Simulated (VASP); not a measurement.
# Calculated records

```
! title: CrGe2N4 monolayer in VASP
! method: PBE with D3(BJ), spin-polarised from a ferromagnetic start (one magnetic atom a cell); plane waves and PAW (N, Ge, Cr) (and 1 further level or step)
! program: VASP 6.6.1
! settings of one run: PAW datasets (N, Ge, Cr), PAW release PBE 64, 12×12×1 k-mesh, ENCUT 520 eV, ISMEAR -1, SIGMA 0.05 eV
! notes: Values taken over the cell’s volume include its vacuum. Semilocal band edges put the ionisation potential too low and the gap too small.
! ionisation potential of the clean slab: 5.96 eV
! polarisability per area of the slab or monolayer: 0.666 Å
CELL_PARAMETERS angstrom
2.95788 0.00000 0.00000
-1.47894 2.56160 0.00000
0.00000 0.00000 24.85553
ATOMIC_POSITIONS crystal
N 0.00000 0.00000 0.35062
N 0.33333 0.66667 0.45499
N 0.33333 0.66667 0.54501
N 0.00000 0.00000 0.64938
Ge 0.33333 0.66667 0.37868
Ge 0.33333 0.66667 0.62132
Cr 0.00000 0.00000 0.50000
```

Wall times in the study that this comes from, which may hold more runs than are used here (VASP, PBE+D3(BJ), spin-polarised, CrGe2N4, 7 atoms, k-mesh 12×12×1, cutoff 520 eV), all on 2 MPI ranks of Intel Xeon 6975P-C (Granite Rapids), shared host:

| run | runs | wall time |
| --- | --- | --- |
| cell relaxation | 1 | 5.7 min |
| SCF, bands and DOS | 1 | 1.9 min |
| SCF | 2 | 53 s each |

[Lines on the potential files, build, host, timing and source positions are cut from VASP's logs without a mark.]

[Logs are printed without paths, hosts, clocks, repeated set-up lines and the standing remarks that a program may print on its own settings, such as how far it seeks lower states.]

[Hosts, paths, dates, database ids (printed as entryN), source tags and the programs' standing remarks are cut or masked in the printed files.]

[Runs that stopped without an error message from VASP are left out.]

[In band tables of VASP the shares of atoms and orbitals are scaled to a sum of 1 inside the atoms' spheres.]
